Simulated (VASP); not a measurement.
# ScHg (Pm-3m) in VASP: a series of runs

ScHg is run at these levels: PBEsol; tasks: single point.

Everything below comes from runs of VASP 6.6.1. Logs are shortened: lines on timing, memory, paths and dates and some standing lists are left out, and cuts for length are marked.

## (1) The cell of the first run

It takes space group Pm-3m (No. 221, cubic). The conventional cell has a = 3.490 Å, b = 3.490 Å, c = 3.490 Å, α = 90.00°, β = 90.00°, γ = 90.00°. Within 4.0 Å of Sc (site symmetry m-3m) lie 8 Hg at 3.02 Å and 6 Sc at 3.49 Å. Hg (site symmetry m-3m) has 8 Sc at 3.02 Å and 6 Hg at 3.49 Å within 4.0 Å.

## (2) Single point, PBEsol

INCAR reads:

```
PREC = Accurate
ENCUT = 500
EDIFF = 1E-6
ISMEAR = -1
SIGMA = 0.05
LREAL = False
LASPH = True
NELM = 120
ALGO = Normal
ISIF = 2
LWAVE = False
LCHARG = True
GGA = PS
LELF = True
LVHAR = True
NBANDS = 18
GGA_COMPAT = False
```

KPOINTS reads:

```
regular mesh
0
Gamma
  12 12 12
```

POSCAR reads:

```
ScHg
1.0
    3.4902268868      0.0000000000      0.0000000000
    0.0000000000      3.4902268868      0.0000000000
    0.0000000000      0.0000000000      3.4902268868
Sc Hg
1 1
Direct
    0.0000000000      0.0000000000      0.0000000000
    0.5000000000      0.5000000000      0.5000000000
```

Potentials or basis: VASP PAW PBE potentials, release 64 (Sc_sv, Hg).

On the command line:

```bash
cat potpaw_PBE.64/Sc_sv/POTCAR potpaw_PBE.64/Hg/POTCAR > POTCAR
mpirun -np 1 vasp_std > vasp.out
```

OUTCAR:

```text
PREC = Accurate
   ENCUT = 500
   EDIFF = 1E-6
   ISMEAR = -1
   LREAL = False
   LASPH = True
   NELM = 120
   ISIF = 2
   GGA = PS

 ion  position               nearest neighbor table
   1  0.000  0.000  0.000-   2 3.02   2 3.02   2 3.02   2 3.02   2 3.02   2 3.02   2 3.02   2 3.02

   2  0.500  0.500  0.500-   1 3.02   1 3.02   1 3.02   1 3.02   1 3.02   1 3.02   1 3.02   1 3.02

  LATTYP: Found a simple cubic cell.
 ALAT       =     3.4902268868

  Lattice vectors:

 A1 = (   3.4902268868,   0.0000000000,   0.0000000000)
 A2 = (   0.0000000000,   3.4902268868,   0.0000000000)
 A3 = (   0.0000000000,   0.0000000000,   3.4902268868)

Analysis of symmetry for initial positions (statically):
=====================================================================
 Subroutine PRICEL returns:
 Original cell was already a primitive cell.

 Routine SETGRP: Setting up the symmetry group for a
 simple cubic supercell.

 Subroutine GETGRP returns: Found 48 space group operations
 (whereof 48 operations were pure point group operations)
 out of a pool of 48 trial point group operations.

The static configuration has the point symmetry O_h .

Analysis of symmetry for dynamics (positions and initial velocities):
=====================================================================
 Subroutine PRICEL returns:
 Original cell was already a primitive cell.

 Routine SETGRP: Setting up the symmetry group for a
 simple cubic supercell.

 Subroutine GETGRP returns: Found 48 space group operations
 (whereof 48 operations were pure point group operations)
 out of a pool of 48 trial point group operations.

The dynamic configuration has the point symmetry O_h .

 Subroutine INISYM returns: Found 48 space group operations
 (whereof 48 operations are pure point group operations),
 and found     1 'primitive' translations

----------------------------------------------------------------------------------------

                                     Primitive cell

  volume of cell :      42.5168

  direct lattice vectors                    reciprocal lattice vectors
     3.490226887  0.000000000  0.000000000     0.286514325  0.000000000  0.000000000
     0.000000000  3.490226887  0.000000000     0.000000000  0.286514325  0.000000000
     0.000000000  0.000000000  3.490226887     0.000000000  0.000000000  0.286514325

  length of vectors
     3.490226887  3.490226887  3.490226887     0.286514325  0.286514325  0.286514325

  position of ions in fractional coordinates (direct lattice)
     0.000000000  0.000000000  0.000000000
     0.500000000  0.500000000  0.500000000

  ion indices of the primitive-cell ions
   primitive index   ion index
                 1           1
                 2           2

----------------------------------------------------------------------------------------

 KPOINTS: regular mesh

Automatic generation of k-mesh.
 Grid dimensions read from file:
 generate k-points for:   12   12   12

 Generating k-lattice:

  Cartesian coordinates                     Fractional coordinates (reciprocal lattice)
     0.023876194  0.000000000  0.000000000     0.083333333  0.000000000  0.000000000
     0.000000000  0.023876194  0.000000000     0.000000000  0.083333333  0.000000000
     0.000000000  0.000000000  0.023876194     0.000000000  0.000000000  0.083333333

  Length of vectors
     0.023876194  0.023876194  0.023876194

  Shift w.r.t. Gamma in fractional coordinates (k-lattice)
     0.000000000  0.000000000  0.000000000

 Subroutine IBZKPT returns following result:
 ===========================================

 Found     84 irreducible k-points:

 Following reciprocal coordinates:
            Coordinates               Weight
  0.000000  0.000000  0.000000      1.000000
  0.083333  0.000000  0.000000      6.000000
  0.166667  0.000000  0.000000      6.000000
  0.250000  0.000000  0.000000      6.000000
  0.333333  0.000000  0.000000      6.000000
  0.416667  0.000000  0.000000      6.000000
[... 16 lines left out ...]
  0.333333  0.333333  0.000000     12.000000
  0.416667  0.333333  0.000000     24.000000
 [... further k-points ...]
   k-points           NKPTS =     84   k-points in BZ     NKDIM =     84   number of bands    NBANDS=     18
   number of dos      NEDOS =    301   number of ions     NIONS =      2
   total plane-waves  NPLWV =  21952
   dimension x,y,z NGX =    28 NGY =   28 NGZ =   28
   dimension x,y,z NGXF=    56 NGYF=   56 NGZF=   56
   ions per type =               1   1
   NGX,Y,Z   is equivalent  to a cutoff of  13.34, 13.34, 13.34 a.u.
   NGXF,Y,Z  is equivalent  to a cutoff of  26.67, 26.67, 26.67 a.u.
 SYSTEM =  unknown system
   PREC   = accura    normal or accurate (medium, high low for compatibility)
   ISTART =      0    job   : 0-new  1-cont  2-samecut
   ICHARG =      2    charge: 1-file 2-atom 10-const
   ISPIN  =      1    spin polarized calculation?
   LNONCOLLINEAR =      F non collinear calculations
   LSORBIT =      F    spin-orbit coupling
   LASPH  =      T    aspherical Exc in radial PAW
   ENCUT  =  500.0 eV  36.75 Ry    6.06 a.u.   6.36  6.36  6.36*2*pi/ulx,y,z
   NELM   =    120;   NELMIN=  2; NELMDL= -5     # of ELM steps
   EDIFF  = 0.1E-05   stopping-criterion for ELM
   LREAL  =      F    real-space projection
   EDIFFG = 0.1E-04   stopping-criterion for IOM
   NSW    =      0    number of steps for IOM
   IBRION =     -1    ionic relax: 0-MD 1-quasi-New 2-CG
   NFREE  =      0    steps in history (QN), initial steepest desc. (CG)
   ISIF   =      2    stress and relaxation
   ISYM   =      2    0-nonsym 1-usesym 2-fastsym
   POTIM  = 0.5000    time-step for ionic-motion
   TEBEG  =    0.0;   TEEND  =   0.0 temperature during run
   PSTRESS=    0.0 pullay stress
   NELECT =      23.0000    total number of electrons
   NUPDOWN=      -1.0000    fix difference up-down
   EMIN   =  10.00;   EMAX   =-10.00  energy-range for DOS
   EFERMI =   0.00;   METHOD = LEGACY
   ISMEAR =    -1;   SIGMA  =   0.05  broadening in eV -4-tet -1-fermi 0-gaus
   EFERMI_NEDOS =   21; number of points for ismear=-14 and -15
   IALGO  =     38    algorithm
   IMIX   =      4    mixing-type and parameters
     AMIX     =   0.40;   BMIX     =  1.00
     AMIX_MAG =   1.60;   BMIX_MAG =  1.00
  volume/ion in A,a.u.               =      21.26       143.46
  Fermi-wavevector in a.u.,A,eV,Ry     =   1.333922  2.520747 24.209500  1.779348
  Thomas-Fermi vector in A             =   2.462743
   LORBIT       =      0    0 simple, 1 ext, 2 COOP (PROOUT), +10 PAW based schemes
   GGA     = PS    functional components
   LHFCALC =     F    Hartree Fock is set to
   AEXX    =    0.0000 exact exchange contribution
   IVDW    =     0    specifies the selected vdW correction
   LEPSILON=     F    determine dielectric tensor
   LRPA    =     F    only Hartree local field effects (RPA)
 non-spin polarized calculation
  energy-cutoff  :      500.00
  volume of cell :       42.52
 maximum number of plane-waves:      1108
 NGX is ok and might be reduce to    28
   NGX = 13   NGY = 13   NGZ = 13

 number of electron      22.9999999 magnetization

 Free energy of the ion-electron system (eV)
  ---------------------------------------------------
  ext. energy  EPLUGINS =         0.00000000
  ---------------------------------------------------
  free energy    TOTEN  =        -8.26112214 eV

  energy without entropy =       -8.24264734  energy(sigma->0) =       -8.25188474

 E-fermi :   4.3728     XC(G=0): -11.1339

 val. band max:        4.3708948516   @ k =   0.4167   0.0000   0.0000
 cond. band min:       4.4112142526   @ k =   0.1667   0.0000   0.0000
 fundamental gap:      0.0403194010
 Fermi energy:         4.3728304248

 k-point     1 :       0.0000    0.0000    0.0000
  band No.  band energies     occupation
      1     -45.5493      2.00000
      2     -24.2073      2.00000
      3     -24.2073      2.00000
      4     -24.2073      2.00000
      5      -4.2155      2.00000
      6      -3.5922      2.00000
[... 10 lines left out ...]
     17       9.2831      0.00000
     18       9.2831      0.00000

 k-point     2 :       0.0833    0.0000    0.0000
  band No.  band energies     occupation
      1     -45.5487      2.00000
      2     -24.2157      2.00000
      3     -24.2068      2.00000
      4     -24.2068      2.00000
      5      -4.1162      2.00000
      6      -3.5798      2.00000
[... 10 lines left out ...]
     17       9.6111      0.00000
     18       9.6111      0.00000

 k-point     3 :       0.1667    0.0000    0.0000
  band No.  band energies     occupation
      1     -45.5470      2.00000
      2     -24.2383      2.00000
      3     -24.2054      2.00000
      4     -24.2054      2.00000
      5      -3.8577      2.00000
      6      -3.5456      2.00000
[... 10 lines left out ...]
     17      10.3963      0.00000
     18      10.3963      0.00000

 k-point     4 :       0.2500    0.0000    0.0000
  band No.  band energies     occupation
      1     -45.5447      2.00000
      2     -24.2690      2.00000
      3     -24.2034      2.00000
      4     -24.2034      2.00000
      5      -3.6024      2.00000
      6      -3.4980      2.00000
[... 375 lines left out ...]
      4     -24.1933      2.00000
      5      -3.3994      2.00000
      6      -3.3587      2.00000
[... 10 lines left out ...]
     17      10.0165      0.00000
     18      11.8959      0.00000

 k-point    23 :       0.3333    0.3333    0.0000
  band No.  band energies     occupation
      1     -45.5358      2.00000
      2     -24.2888      2.00000
      3     -24.2840      2.00000
      4     -24.1930      2.00000
      5      -3.4423      2.00000
      6      -3.3830      2.00000
[... 10 lines left out ...]
     17       8.8083      0.00000
     18      12.1903      0.00000

 k-point    24 :       0.4167    0.3333    0.0000
  band No.  band energies     occupation
      1     -45.5342      2.00000
      2     -24.3070      2.00000
      3     -24.2832      2.00000
      4     -24.1910      2.00000
      5      -3.4880      2.00000
      6      -3.4120      2.00000
[... 10 lines left out ...]
     17       8.9754      0.00000
     18      11.2548      0.00000

 [... further k-points ...]

------------------------ aborting loop because EDIFF is reached ----------------------------------------

  FORCE on cell =-STRESS in cart. coord.  units (eV):
  Direction    XX          YY          ZZ          XY          YZ          ZX
  --------------------------------------------------------------------------------------
  -------------------------------------------------------------------------------------
  Total       -0.4046053     -0.4046053     -0.4046053     -0.0000000     -0.0000000     -0.0000000
  in kB      -15.2468875    -15.2468875    -15.2468875     -0.0000000     -0.0000000     -0.0000000
  external PRESSURE =     -15.2468875 kB  Pullay stress =       0.0000000 kB

 VOLUME and BASIS-vectors are now :
 -----------------------------------------------------------------------------
  energy-cutoff  :      500.00
  volume of cell :       42.52
      direct lattice vectors                 reciprocal lattice vectors
     3.490226887  0.000000000  0.000000000     0.286514325  0.000000000  0.000000000
     0.000000000  3.490226887  0.000000000     0.000000000  0.286514325  0.000000000
     0.000000000  0.000000000  3.490226887     0.000000000  0.000000000  0.286514325

 POSITION                                       TOTAL-FORCE (eV/Angst)
 -----------------------------------------------------------------------------------
      0.00000      0.00000      0.00000         0.000000      0.000000      0.000000
      1.74511      1.74511      1.74511         0.000000      0.000000      0.000000
 -----------------------------------------------------------------------------------
    total drift:                                0.000000      0.000000      0.000000

  FREE ENERGIE OF THE ION-ELECTRON SYSTEM (eV)
  ---------------------------------------------------
  free  energy   TOTEN  =        -8.2611221373 eV

  energy  without entropy=       -8.2426473435  energy(sigma->0) =       -8.25188474
```

It took 47 s on 1 thread of Intel Xeon 8481C, shared host; peak memory 0.2 GiB.

What came out:

| Quantity | Value |
| --- | --- |
| Free energy | -8.2611 eV |
| Pressure | -1.5 GPa |
| Band gap on the k mesh | zero (an odd number of electrons rules out a gap without spin polarisation) |

Caveat: the PAW data sets were made with another functional, which shifts forces and pressure a little; spin-orbit coupling is left out, which moves the levels of the heavy elements.

## (3) Single point, PBEsol

This run uses another cell than the first one, of 20.42 Å³/atom.

INCAR reads:

```
SYSTEM = ScHg
  PREC = Accurate
  ENCUT = 500
  EDIFF = 1E-6
  ISMEAR = -1
  SIGMA = 0.05
  LREAL = .False.
  LASPH = .True.
  NELM = 120
  ALGO = Normal
  ISIF = 2
  LWAVE = .False.
  LCHARG = .True.
  GGA = PS
  LELF = .True.
  LVHAR = .True.
  NBANDS = 18
  GGA_COMPAT = .False.
```

KPOINTS reads:

```
regular mesh
0
Gamma
  12 12 12
  0 0 0
```

POSCAR reads:

```
ScHg
1.0
    3.4439932723      0.0000000000      0.0000000000
    0.0000000000      3.4439932723      0.0000000000
    0.0000000000      0.0000000000      3.4439932723
Sc Hg
1 1
Direct
    0.0000000000      0.0000000000      0.0000000000
    0.5000000000      0.5000000000      0.5000000000
```

Potentials or basis: VASP PAW PBE potentials, release 64 (Sc_sv, Hg).

On the command line:

```bash
cat potpaw_PBE.64/Sc_sv/POTCAR potpaw_PBE.64/Hg/POTCAR > POTCAR
mpirun -np 1 vasp_std > vasp.out
```

Wall time 40 s (1 thread of Intel Xeon 8481C, shared host); peak memory 0.2 GiB.

It converged, with:

| Quantity | Value |
| --- | --- |
| Free energy | -8.2578 eV |
| Pressure | 2.0 GPa |
| Band gap on the k mesh | zero (an odd number of electrons rules out a gap without spin polarisation) |

Levels at points of the mesh, in eV from the Fermi level:
```
           k point  band 8  band 9  band 10  band 11  band 12  band 13  band 14  band 15  band 16  band 17
(0.00, 0.00, 0.00)   -7.23   -7.23    -7.23     0.32     0.32     2.57     2.57     2.57     5.07     5.07
(0.50, 0.00, 0.00)   -7.47   -7.14    -5.10    -3.99    -0.06     0.80     0.80     2.33     3.28    10.31
(0.50, 0.50, 0.00)   -7.60   -6.70    -4.12    -1.03    -1.03     0.61     2.14     2.14     3.06     4.42
(0.50, 0.50, 0.50)   -6.68   -6.68    -1.89    -1.89    -1.89    -0.79     3.13     3.13     5.63     5.63
```

Caveat: the PAW data sets were made with another functional, which shifts forces and pressure a little; spin-orbit coupling is left out, which moves the levels of the heavy elements.

## (4) Single point, PBEsol

This run uses another cell than the first one, of 20.84 Å³/atom.

INCAR reads:

```
  PREC = Accurate
  ENCUT = 500
  EDIFF = 1E-6
  ISMEAR = -1
  SIGMA = 0.05
  LREAL = F
  LASPH = T
  NELM = 120
  ALGO = Normal
  ISIF = 2
  LWAVE = F
  LCHARG = F
  GGA = PS
  NBANDS = 18
  GGA_COMPAT = F
```

KPOINTS reads:

```
regular mesh
0
Gamma
  12 12 12
```

POSCAR reads:

```
ScHg
1.0
    3.4672642030      0.0000000000      0.0000000000
    0.0000000000      3.4672642030      0.0000000000
    0.0000000000      0.0000000000      3.4672642030
Sc Hg
1 1
Direct
    0.0000000000      0.0000000000      0.0000000000
    0.5000000000      0.5000000000      0.5000000000
```

On the command line:

```bash
cat potpaw_PBE.64/Sc_sv/POTCAR potpaw_PBE.64/Hg/POTCAR > POTCAR
mpirun -np 1 vasp_std > vasp.out
```

Run time: 30 s. Hardware: 1 thread of Intel Xeon 8481C, shared host; peak memory 0.21 GiB.

The run converged. Its results:

```
Free energy            : -8.2641 eV
Pressure               : 0.2 GPa
Band gap on the k mesh : zero (an odd number of electrons rules out a gap without spin polarisation)
```

Levels at points of the mesh, in eV from the Fermi level:
```tsv
k point	band 10	band 11	band 12	band 13	band 14	band 15
(0.00, 0.00, 0.00)	-7.18	0.31	0.31	2.50	2.50	2.50
(0.50, 0.00, 0.00)	-5.08	-3.93	-0.04	0.79	0.79	2.28
(0.50, 0.50, 0.00)	-4.10	-1.02	-1.02	0.58	2.08	2.08
(0.50, 0.50, 0.50)	-1.83	-1.83	-1.83	-0.86	3.04	3.04
```

Caveat: the PAW data sets were made with another functional, which shifts forces and pressure a little; spin-orbit coupling is left out, which moves the levels of the heavy elements.

## (5) The runs side by side

| cell | gap on the mesh (eV) | pressure (GPa) |
| --- | --- | --- |
| a = 3.490 Å, 2 atoms | none | -1.5 |
| a = 3.444 Å, 2 atoms | none | 2.0 |
| a = 3.467 Å, 2 atoms | none | 0.2 |

Alike in all rows: task single point; level PBEsol; potentials or basis VASP PAW PBE potentials, release 64 (Sc_sv, Hg); no spin polarisation; k mesh 12 × 12 × 12; cutoff (eV) 500; smearing fermi-dirac 0.05 eV.

Caveats: the PAW data sets were made with another functional, which shifts forces and pressure a little; spin-orbit coupling is left out, which moves the levels of the heavy elements.

Total energies depend on the potentials used, so only differences within one code and one set of settings carry meaning.

The gap in the log of VASP goes by the Fermi energy; the results here count the filled bands.